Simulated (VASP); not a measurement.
All values below come from B3LYP hybrid, VASP's PBE PAW potentials (set 64) (plane waves; VASP 6.6.1).

VASP input:

KPOINTS:
```
Automatic mesh
0
Gamma
6 6 6
0 0 0
```

KPOINTS_OPT:
```
named points and PBE's band edges
8
Reciprocal
  0.000000   0.000000   0.000000 1 ! GAMMA
  0.500000   0.000000   0.500000 1 ! X
  0.500000   0.500000   0.500000 1 ! L
  0.500000   0.250000   0.750000 1 ! W
  0.375000   0.375000   0.750000 1 ! K
  0.625000   0.250000   0.625000 1 ! U
  0.035710   0.000000   0.035710 1 ! near an edge
  0.464290   0.000000   0.464290 1 ! near an edge
```

### INCAR
```
# general
SYSTEM   = MgSe
PREC     = Accurate
ENCUT    = 520
LREAL    = .FALSE.
LASPH    = .TRUE.
ISYM     = 3

# electronic loop
EDIFF    = 1E-6
NELM     = 60
ALGO     = Normal
LMAXMIX  = 4

# smearing
ISMEAR   = 0
SIGMA    = 0.05

# functional
GGA      = B3
AGGAC    = 0.81
AGGAX    = 0.72
ALDAC    = 0.19
LHFCALC  = .TRUE.
AEXX     = 0.2
HFRCUT   = -1
PRECFOCK = Fast

# ions
ISIF     = 2

# output
LWAVE    = .FALSE.
LCHARG   = .FALSE.
```

POSCAR:
```
MgSe
1.0
  0.0000000000   2.7521041350   2.7521041350
  2.7521041350   0.0000000000   2.7521041350
  2.7521041350   2.7521041350   0.0000000000
Mg Se
1 1
Direct
  0.0000000000   0.0000000000   0.0000000000
  0.5000000000   0.5000000000   0.5000000000
```

POTCAR, in this order: Mg Se (PBE.64 set). Program: vasp_std. Read from the step before: WAVECAR.

The resulting files:

File OUTCAR:
```
 ion  position               nearest neighbor table
   1  0.000  0.000  0.000-   2 2.75   2 2.75   2 2.75   2 2.75   2 2.75   2 2.75
   2  0.500  0.500  0.500-   1 2.75   1 2.75   1 2.75   1 2.75   1 2.75   1 2.75
  LATTYP: Found a face centered cubic cell.
 ALAT       =     5.5042082700
 Subroutine PRICEL returns:
 Original cell was already a primitive cell.
 Subroutine GETGRP returns: Found 48 space group operations
The static configuration has the point symmetry O_h .
The dynamic configuration has the point symmetry O_h .
 Subroutine INISYM returns: Found 48 space group operations
 Subroutine IBZKPT returns following result:
 Found     16 irreducible k-points:

 Following reciprocal coordinates:
            Coordinates               Weight
  0.000000  0.000000  0.000000      1.000000
  0.166667  0.000000  0.000000      8.000000
  0.333333  0.000000  0.000000      8.000000
  0.500000  0.000000  0.000000      4.000000
  0.166667  0.166667  0.000000      6.000000
  0.333333  0.166667  0.000000     24.000000
  0.500000  0.166667  0.000000     24.000000
 -0.333333  0.166667  0.000000     24.000000
 -0.166667  0.166667  0.000000     12.000000
  0.333333  0.333333  0.000000      6.000000
  0.500000  0.333333  0.000000     24.000000
 -0.333333  0.333333  0.000000     12.000000
  0.500000  0.500000  0.000000      3.000000
  0.500000  0.333333  0.166667     24.000000
 -0.333333  0.333333  0.166667     24.000000
 -0.333333  0.500000  0.166667     12.000000
 Subroutine IBZKPT_HF returns following result:
   k-points           NKPTS =     16   k-points in BZ     NKDIM =    216   number of bands    NBANDS=      8
   number of dos      NEDOS =    301   number of ions     NIONS =      2
   total plane-waves  NPLWV =  27000
   dimension x,y,z NGX =    30 NGY =   30 NGZ =   30
   dimension x,y,z NGXF=    60 NGYF=   60 NGZF=   60
   ions per type =               1   1
   PREC   = accura    normal or accurate (medium, high low for compatibility)
   ISTART =      1    job   : 0-new  1-cont  2-samecut
   ICHARG =      0    charge: 1-file 2-atom 10-const
   ISPIN  =      1    spin polarized calculation?
   LNONCOLLINEAR =      F non collinear calculations
   LSORBIT =      F    spin-orbit coupling
   INIWAV =      1    electr: 0-lowe 1-rand  2-diag
   ENCUT  =  520.0 eV  38.22 Ry    6.18 a.u.   7.24  7.24  7.24*2*pi/ulx,y,z
   NELM   =     60;   NELMIN=  2; NELMDL=  0     # of ELM steps
   EDIFF  = 0.1E-05   stopping-criterion for ELM
   LREAL  =      F    real-space projection
   NLSPLINE    = F    spline interpolate recip. space projectors
   LMAXMIX     =    4 max onsite mixed and CHGCAR
   VOSKOWN=      0    Vosko Wilk Nusair interpolation
   EDIFFG = 0.1E-04   stopping-criterion for IOM
   NSW    =      0    number of steps for IOM
   NBLOCK =      1;   KBLOCK =      1    inner block; outer block
   IBRION =     -1    ionic relax: 0-MD 1-quasi-New 2-CG
   NFREE  =      0    steps in history (QN), initial steepest desc. (CG)
   ISIF   =      2    stress and relaxation
   ISYM   =      3    0-nonsym 1-usesym 2-fastsym
   TEIN   =    0.0    initial temperature
   TEBEG  =    0.0;   TEEND  =   0.0 temperature during run
   SMASS  =  -3.00    Nose mass-parameter (am)
   PSTRESS=    0.0 pullay stress
   NELECT =       8.0000    total number of electrons
   EFERMI =   0.00;   METHOD = LEGACY
   ISMEAR =     0;   SIGMA  =   0.05  broadening in eV -4-tet -1-fermi 0-gaus
   IALGO  =     38    algorithm
   LDIAG  =      T    sub-space diagonalisation (order eigenvalues)
   IMIX   =      1    mixing-type and parameters
     AMIX     =   0.40;   BMIX     =  1.00
     AMIX_MAG =   1.60;   BMIX_MAG =  1.00
     AMIN     =   0.10
   GGA     = B3    functional components
   VOSKOWN =     0    Vosko Wilk Nusair interpolation
...
```

File OSZICAR:
```
       N       E                     dE             d eps       ncg     rms          rms(c)
DAV:   1    -0.803811465095E+01   -0.80381E+01   -0.49305E-01   256   0.520E+00    0.106E+00
DAV:   2    -0.803835058026E+01   -0.23593E-03   -0.12659E-02   272   0.103E+00    0.721E-01
DAV:   3    -0.803548858480E+01    0.28620E-02   -0.59547E-03   280   0.402E-01    0.485E-01
DAV:   4    -0.803530421882E+01    0.18437E-03   -0.21655E-03   280   0.243E-01    0.330E-01
DAV:   5    -0.803535288845E+01   -0.48670E-04   -0.25356E-04   280   0.896E-02    0.203E-01
DAV:   6    -0.803536547700E+01   -0.12589E-04   -0.15383E-05   296   0.286E-02    0.122E-01
DAV:   7    -0.803536935404E+01   -0.38770E-05   -0.21062E-06   280   0.162E-02    0.695E-02
DAV:   8    -0.803537144511E+01   -0.20911E-05   -0.11522E-06   256   0.115E-02    0.389E-02
DAV:   9    -0.803537257130E+01   -0.11262E-05   -0.39563E-07   128   0.717E-03    0.218E-02
DAV:  10    -0.803537314652E+01   -0.57522E-06   -0.17642E-07   128   0.533E-03
   1 F= -.80353731E+01 E0= -.80353731E+01  d E =-.371182E-18
       N       E                     dE             ncg
```

OUTCAR:
```
------------------------ aborting loop because EDIFF is reached ----------------------------------------
  FORCE on cell =-STRESS in cart. coord.  units (eV):
  Direction    XX          YY          ZZ          XY          YZ          ZX
  --------------------------------------------------------------------------------------
  Total        0.1685879      0.1685879      0.1685879      0.0000000      0.0000000      0.0000000
  in kB        6.4790645      6.4790645      6.4790645      0.0000000      0.0000000      0.0000000
  external PRESSURE =       6.4790645 kB  Pullay stress =       0.0000000 kB
  volume of cell :       41.69
      direct lattice vectors                 reciprocal lattice vectors
     0.000000000  2.752104135  2.752104135    -0.181679172  0.181679172  0.181679172
     2.752104135  0.000000000  2.752104135     0.181679172 -0.181679172  0.181679172
     2.752104135  2.752104135  0.000000000     0.181679172  0.181679172 -0.181679172
 POSITION                                       TOTAL-FORCE (eV/Angst)
 -----------------------------------------------------------------------------------
      0.00000      0.00000      0.00000         0.000000      0.000000      0.000000
      2.75210      2.75210      2.75210        -0.000000     -0.000000     -0.000000
 -----------------------------------------------------------------------------------
    total drift:                               -0.000000     -0.000000     -0.000000
  FREE ENERGIE OF THE ION-ELECTRON SYSTEM (eV)
  ---------------------------------------------------
  free  energy   TOTEN  =        -8.0353731465 eV

  energy  without entropy=       -8.0353731465  energy(sigma->0) =       -8.03537315

  exchange ACFDT corr.  =         0.00000000  see jH, gK, PRB 81, 115126
```
(Selected blocks of OUTCAR.)

The compound is MgSe in the rock salt structure. It was relaxed first.
